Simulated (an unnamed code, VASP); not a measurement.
# Cross-check of MoSeS between VASP and the unnamed code, part 3 of 3

Aim: how closely do two programs agree when they are given the same cell, functional and k mesh? The cell is taken from a series of runs on this material, whose earlier steps may have relaxed, scaled, displaced or heated it; both programs get it as it stands.

VASP 6.6.1 and the unnamed code.

So far: The structure; VASP: zone-centre phonons, PBEsol.

### 3. The unnamed code: zone-centre phonons, PBEsol

Level of this step: the unnamed code beside VASP: Kohn-Sham DFT, plane waves, PBEsol (unnamed code).

The unnamed code runs on its default PAW (the set named soft_2) files.

The same cell, functional and mesh now go to the unnamed code, which takes its cutoff from its data sets.

Contents of input.yaml:

```yaml
crystal:
  lattice:
    - [3.2031138274, 0.0, 0.0]
    - [-1.6015569137, 2.7739779458, 0.0]
    - [0.0, 0.0, 30.4]
  atoms:
    - { symbol: Mo, position: [0.3333333333, 0.6666666667, 0.3297471743] }
    - { symbol: S, position: [0.6666666667, 0.3333333333, 0.3798935464] }
    - { symbol: Se, position: [0.6666666667, 0.3333333333, 0.2739119109] }
  periodic: [true, true, false]
kpoints:
  mp_grid: { grid: [12, 12, 1] }
hamiltonian:
  xc: pbesol
scf:
  occupations: { method: fixed }
output:
  eigenvalues: true
phonons:
  method: dfpt
  dielectric: true
  raman: true
```

Started as:

```
dft run input.yaml --threads 8 --pin off --max-ram 14336MiB --backend cpu --events-out ev --progress --plain --runs-dir out
```

Numbers of over 12 decimals in the logs are rounded to 6 here.

The program printed:

```text
Warning: phonons.dielectric: true without phonons.rigid_motions: the static dielectric tensor ε⁰ will be withheld (ε∞, Z* and the rows of modes are given); for a crystal or a slab, whose only rigid motions are the translations, set phonons.rigid_motions: translations
Engine: dft, aarch64-unknown-linux-gnu
Pseudopotentials: kind: paw
Pseudopotential: Mo, paw, valence charge 14, recommended cutoff 420 eV (normal), Mo.paw
Pseudopotential: S, paw, valence charge 6, recommended cutoff 420 eV (normal), S.paw
Pseudopotential: Se, paw, valence charge 16, recommended cutoff 420 eV (normal), Se.paw
Functional definition: PBEsol
  exchange = pbesol_x
  correlation = pbesol_c
Crystal: 3 atoms, lattice volume = 270.115 Å³
Basis set: ecut = 420 eV, 5333 PW (Γ), exchange–correlation on 48×48×432 points (8 copies of the dense FFT grid, shifted against one another)
Bands: 22, of which v1, the nominal top of the filled ones, is band 18 counted from 1 (17 counted from 0)
Symmetry: 6 space group operations
k-points: 43 of 144 (irreducible under 2 space group operations, time reversal used)
Non-local potential: Mo, projectors of the file, l = 0: 3, l = 1: 2, l = 2: 2, l = 3: 1
Non-local potential: S, projectors of the file, l = 0: 2, l = 1: 2, l = 2: 2
Non-local potential: Se, projectors of the file, l = 0: 2, l = 1: 2, l = 2: 3, l = 3: 1
PAW form: soft (Blöchl's): semilocal exchange-correlation on the pseudo side does not see the compensation charge
PAW frozen core: Mo, regenerated for the run's functional, and the local potential with it (the file was generated under x = pbe(κ = 0.804, μ = 0.219515), c = pbe(β = 0.066725))
PAW frozen core: S, regenerated for the run's functional, and the local potential with it (the file was generated under x = pbe(κ = 0.804, μ = 0.219515), c = pbe(β = 0.066725))
PAW frozen core: Se, regenerated for the run's functional, and the local potential with it (the file was generated under x = pbe(κ = 0.804, μ = 0.219515), c = pbe(β = 0.066725))
PAW one-centre angular grid: Mo, 590 points (default); XC on 64 Gauss nodes
PAW one-centre angular grid: S, 110 points (default); XC on 64 Gauss nodes
PAW one-centre angular grid: Se, 590 points (default); XC on 64 Gauss nodes
Initial density: superposition of atomic densities (neutral atoms: chi_scale 0, normalization atom), corrected by the library's trained network
Initial wavefunctions: pseudopotential atomic-orbital guess
Functional: x = pbesol(κ = 0.804, μ = 0.123457), c = pbesol(β = 0.046)
SCF iter   1: F=—  HF=-11209.056957 eV  |F-HF|=—  |Δ(HF+E_count)|=         —  Δρ=3.72e-3  dr2=2.39e-1  ethr=1.77e-3  ⟨swp⟩=7.7  Hψ=5455  notcnv=0  defer=78
preconditioner: auto → Resta (q_TF=auto, 1.950 Å⁻¹)  ε∞=2.4  [insulator: Δε(μ)=1.696 eV  Ē_g=8.010 eV  n_scr=18 (ndim 8)  ℏωp=9.6 eV  f_vac=0.768  ε∞_Penn≈2.4  vacuum switching on, ρ_ref=4.7e-3 e/Å³]
SCF iter   2: F=—  HF=-11209.094206 eV  |F-HF|=—  |Δ(HF+E_count)|=   3.72e-2  Δρ=4.45e-3  dr2=6.23e-1  ethr=6.64e-4  ⟨swp⟩=4.2  Hψ=1931  notcnv=0  defer=86  recentre
SCF iter   3: F=—  HF=-11209.040798 eV  |F-HF|=—  |Δ(HF+E_count)|=   5.34e-2  Δρ=1.71e-3  dr2=8.78e-3  ethr=6.64e-4  ⟨swp⟩=3.7  Hψ=1404  notcnv=0  defer=84
SCF iter   4: F=—  HF=-11209.043749 eV  |F-HF|=—  |Δ(HF+E_count)|=   2.95e-3  Δρ=8.64e-4  dr2=4.21e-3  ethr=2.44e-5  ⟨swp⟩=3.7  Hψ=2275  notcnv=0  defer=86
SCF iter   5: F=—  HF=-11209.043512 eV  |F-HF|=—  |Δ(HF+E_count)|=   2.37e-4  Δρ=2.49e-4  dr2=3.77e-4  ethr=1.17e-5  ⟨swp⟩=3.0  Hψ=1457  notcnv=0  defer=86
SCF iter   6: F=—  HF=-11209.043495 eV  |F-HF|=—  |Δ(HF+E_count)|=   1.74e-5  Δρ=1.14e-4  dr2=1.23e-4  ethr=1.05e-6  ⟨swp⟩=3.4  Hψ=2178  notcnv=0  defer=86
SCF iter   7: F=—  HF=-11209.043502 eV  |F-HF|=—  |Δ(HF+E_count)|=   6.84e-6  Δρ=4.15e-5  dr2=2.24e-5  ethr=3.42e-7  ⟨swp⟩=1.7  Hψ=1154  notcnv=0  defer=86
SCF iter   8: F=—  HF=-11209.043502 eV  |F-HF|=—  |Δ(HF+E_count)|=   1.16e-7  Δρ=7.44e-6  dr2=2.51e-7  ethr=6.23e-8  ⟨swp⟩=3.0  Hψ=1546  notcnv=0  defer=79
SCF iter   9: F=—  HF=-11209.043493 eV  |F-HF|=—  |Δ(HF+E_count)|=   8.90e-6  Δρ=1.79e-6  dr2=1.02e-8  ethr=6.97e-10  ⟨swp⟩=3.6  Hψ=2120  notcnv=0  defer=75
SCF iter  10: F=—  HF=-11209.043493 eV  |F-HF|=—  |Δ(HF+E_count)|=   2.22e-8  Δρ=1.43e-6  dr2=5.25e-9  ethr=2.83e-11  ⟨swp⟩=4.0  Hψ=2475  notcnv=0  defer=74
[...]
SCF iter  12: F=—  HF=-11209.043493 eV  |F-HF|=—  |Δ(HF+E_count)|=  1.56e-10  Δρ=1.78e-7  dr2=2.49e-10  ethr=3.50e-12  ⟨swp⟩=4.0  Hψ=2207  notcnv=0  defer=73
SCF iter  13: F=-11209.043493 eV  HF=-11209.043493 eV  |F-HF|=4.91e-11  |Δ(HF+E_count)|=  1.13e-10  Δρ=6.94e-8  dr2=3.37e-11  ethr=1.00e-12  ⟨swp⟩=18.4  Hψ=8903  notcnv=0
SCF 1 converged in 13 iterations: F = -11209.043493 eV  dr2 = 3.37e-11
  greatest PAW one-centre occupation: 1.000 electrons in one spin orbital (limit 2), on the Se atom at site 2 (counted from 0), in its partial waves of l = 2
DFPT response loops at Γ: preconditioner auto → none (the input reference at scf.mixing.eps_inf says where Resta's filter doesn't serve); β = 0.50; Broyden in place of MSR1
── the response to a field inside a basis, on 18×18×2 k-points: an SCF that follows is theirs, and a resumed run solves both again ──
Bands: 19, of which v1, the nominal top of the filled ones, is band 18 counted from 1 (17 counted from 0)
k-points: 171
Initial density: handed on by an earlier stage of this run
Initial wavefunctions: pseudopotential atomic-orbital guess (no wavefunctions were taken with the density)
Eigensolver: Dense (171 Hₖ)
SCF iter   1: F=—  HF=-11209.034075 eV  |F-HF|=—  |Δ(HF+E_count)|=         —  Δρ=8.73e-5  dr2=4.29e-6  ethr=1.00e-1
preconditioner: auto → Resta (q_TF=auto, 1.950 Å⁻¹)  ε∞=2.8  [insulator: Δε(μ)=1.730 eV  Ē_g=7.087 eV  n_scr=18 (ndim 8)  ℏωp=9.6 eV  f_vac=0.769  ε∞_Penn≈2.8  vacuum switching on, ρ_ref=3.6e-3 e/Å³]
SCF iter   2: F=—  HF=-11209.034077 eV  |F-HF|=—  |Δ(HF+E_count)|=   2.43e-6  Δρ=4.55e-5  dr2=1.24e-6  ethr=1.19e-8
SCF iter   3: F=—  HF=-11209.034078 eV  |F-HF|=—  |Δ(HF+E_count)|=   1.10e-6  Δρ=7.83e-6  dr2=5.60e-7  ethr=3.43e-9
SCF iter   4: F=—  HF=-11209.034078 eV  |F-HF|=—  |Δ(HF+E_count)|=   4.85e-8  Δρ=3.47e-6  dr2=1.39e-7  ethr=1.56e-9
SCF iter   5: F=—  HF=-11209.034078 eV  |F-HF|=—  |Δ(HF+E_count)|=   7.26e-9  Δρ=1.35e-6  dr2=8.46e-9  ethr=3.87e-10
SCF iter   6: F=—  HF=-11209.034078 eV  |F-HF|=—  |Δ(HF+E_count)|=  7.84e-10  Δρ=6.18e-7  dr2=3.15e-9  ethr=2.35e-11
SCF iter   7: F=—  HF=-11209.034078 eV  |F-HF|=—  |Δ(HF+E_count)|=  4.09e-10  Δρ=1.78e-7  dr2=2.03e-10  ethr=8.76e-12
SCF iter   8: F=-11209.034078 eV  HF=-11209.034078 eV  |F-HF|=6.00e-11  |Δ(HF+E_count)|=  1.40e-10  Δρ=3.69e-8  dr2=9.55e-12  ethr=1.00e-12
SCF 1 converged in 8 iterations: F = -11209.034078 eV  dr2 = 9.55e-12
DFPT response loops at Γ: mixed as the last ones told, above
DFPT response loops at Γ: mixed as the last ones told, above
SCF converged after 13 iterations
Free energy (F): -11209.043493 eV
Harris-Foulkes:  -11209.043493 eV  (|F-HF|=4.91e-11)
Internal energy: -11209.043493 eV  (E = F + TS)
E sigma→0 (E₀):  -11209.043493 eV
Fermi energy:    -5.682146 eV
--- Per-component energies (eV) ---
  E_band       = -1098.558278
  E_kinetic    = 668.450004
  E_local      = -84177.346545  (includes V_loc(G=0)·N_el)
  E_nonlocal   = -419.343679
  E_hartree    = 41588.626217
  E_xc         = -382.933164
  E_vxc        = -415.311304  (∫ρ·V_xc dr)
  E_paw        = -5595.793233  (= ΣΔE_a)
  E_vpaw       = 67.742208  (= ΣTr[D̂ρ^β])
  E_aug_tail   = -0.000565  (compensation charges beyond the density's cutoff)
  E_ewald      = 37108.017773
  E_core_change = 1.279699  (= ΣΔE_core)
  E_smearing   = -0.000000  (= −TS)
  E_closure    = 0.000000  (closes the sum)
  Σ components = -11209.043493   (vs F -11209.043493, Δ=0.00e0)
--- Band table (eV; the first three rows and the last of 43) ---
  k-point 0: bands = [... 14 lower, -7.6711, -6.8369, -6.8369, -5.7532, -2.7257, -2.7257, -2.3628, -2.3628]
  k-point 1: bands = [... 14 lower, -7.8789, -6.9792, -6.7582, -5.7779, -2.9216, -2.7841, -2.6289, -2.4364]
  k-point 2: bands = [... 14 lower, -7.9097, -7.2190, -6.8088, -5.9641, -3.4824, -3.0085, -2.8856, -2.1374]
  k-point 42: bands = [... 14 lower, -8.9254, -8.5901, -7.3182, -6.1172, -3.6223, -2.9378, -2.6460, -1.1522]
--- Phonons (Γ-DFPT): 6 representative perturbations + reference, on 43 of 144 k-points (Σ response iterations 30) ---
  k mesh reduced under 2 symmetry operations, with k and −k counted as one. Each operation leaves every solved perturbation unchanged. A smaller set is not considered because the run solves the response to a homogeneous field
  ASR residual: 1.952e-4 → 0.000e0 eV/Å²; symmetrization residual: 1.102e-5 eV/Å²
  ASR residual per site (eV/Å²): 1.95e-4 5.30e-5 4.33e-5
  Γ frequencies (cm⁻¹): 0.00 0.00 0.00 206.99 206.99 291.04 354.72 354.72 442.06
  ε∞ (high-frequency dielectric tensor):
        4.045685     0.000000     0.000000
        0.000000     4.045685     0.000000
        0.000000     0.000000     1.175629
  α∞ (the layer's polarisability for a field applied outside it; Å, Gaussian; ε∞ is over the cell's 30.400 Å):
        7.367984     0.000000     0.000000
        0.000000     7.367984     0.000000
        0.000000     0.000000     0.424874
  ε⁰ (static dielectric tensor): not given — the deck does not say what the cell's rigid motions are, and on a molecule in a box or a wire the rigid rotations would enter the sum over the modes at Γ. For a crystal or a slab, whose only rigid motions are the translations, set phonons.rigid_motions: translations.
  Born effective charges Z* (e; rows j = field, columns β = displacement):
    site 0:
        -1.52417   -0.00000    0.00000
         0.00000   -1.52417    0.00000
         0.00000    0.00000   -0.08890
    site 1:
         0.50173   -0.00000    0.00000
         0.00000    0.50173    0.00000
        -0.00000   -0.00000    0.03900
    site 2:
         1.02244    0.00000    0.00000
         0.00000    1.02244   -0.00000
        -0.00000    0.00000    0.04991
  Z* charge neutrality: 1.288e-3 e pre-enforcement
  solved inside a basis spanned on kpoints, on 18×18×2 k-points transformed towards the longest dipole: ε∞ is read to err by 1.6e-2, Z* by 1.7e-2 e (field_mesh: kpoints solves on kpoints); Z* is corrected for what the basis lacks
  Raman tensors (in the event stream and the table raman_tensors.tsv): an entry may err by 1.3e-1 Å², one of the second-order susceptibility by 3.5e-2 pm/V (basis, points and sum rule); their sum over the sites missed zero by 2.212e-4 Å² ahead of its enforcement
  optical modes at Γ without the LO–TO term, one row a degenerate level:
      ω (cm⁻¹)  modes    IR ((D/Å)²/amu)  static Raman (Å⁴/amu)  depolarisation
        206.99      2             0.4719                 2.4995           0.750
        291.04      1             0.0007               244.8872           0.113
        354.72      2             1.6184               212.4487           0.750
        442.06      1             0.0031                36.8467           0.145
```

Wall time 6.7 min (8 threads of Arm Neoverse V1, shared host); peak memory 3.8 GiB.

The column dr2 measures how far the density is from self-consistency, as an energy; F and HF (Harris–Foulkes) agree once it is small.

### 4. Differences

Known differences besides the potentials themselves: fixed occupations in the unnamed code, narrow Gaussian smearing in VASP; the unnamed code cuts the interaction across the vacuum, VASP repeats the sheet without a dipole correction; VASP's response is taken on the typed mesh, the unnamed code refines its own for the field response alone; the data sets hold 36 valence electrons in the unnamed code (on its default PAW (the set named soft_2) files) and 26 in VASP; the cutoff is 420 eV in the unnamed code and 500 eV in VASP; the unnamed code makes its cores anew for this functional, VASP keeps those of its PBE data sets. Total energies have different zeros and are not compared.

Both answers:

```csv
quantity,unnamed code,VASP,difference
optical mode 1 to 2 (cm⁻¹),207.0,207.4,-0.21 %
optical mode 3 (cm⁻¹),291.0,292.2,-0.38 %
optical mode 4 to 5 (cm⁻¹),354.7,354.5,+0.05 %
optical mode 6 (cm⁻¹),442.1,442.0,+0.01 %
```

Not compared: the dielectric constant (it scales with the vacuum, whose height the programs need not share). Modes are paired by rising frequency, not by their patterns, so a pair may set unlike modes beside each other; they are those without the splitting of longitudinal modes. Where the cell holds vacuum, a pressure given here is an average over it and none of the material.

### 5. What came out

```
r.m.s. difference of the optical zone-centre modes, each program's sorted by frequency (zone-centre phonons, PBEsol) : 0.53 cm⁻¹
```

The r.m.s. difference of the optical zone-centre modes, each program's sorted by frequency is 0.53 cm⁻¹ (zone-centre phonons, PBEsol). The data sets hold unlike numbers of valence electrons (36 in the unnamed code and 26 in VASP), so part of the differences may come from the potentials. Such differences can come from data sets, numerical settings and the points named under the comparisons, not from the functional's error against experiment.

[Lines on the potential files, build, host, timing and source positions are cut from VASP's logs without a mark.]

[Logs are printed without paths, hosts, clocks, repeated set-up lines and the standing remarks that a program may print on its own settings, such as how far it seeks lower states.]

[Hosts, paths, dates, database ids (printed as entryN), source tags and the programs' standing remarks are cut or masked in the printed files.]

[VASP runs that did not converge can be left out without a line of their own.]
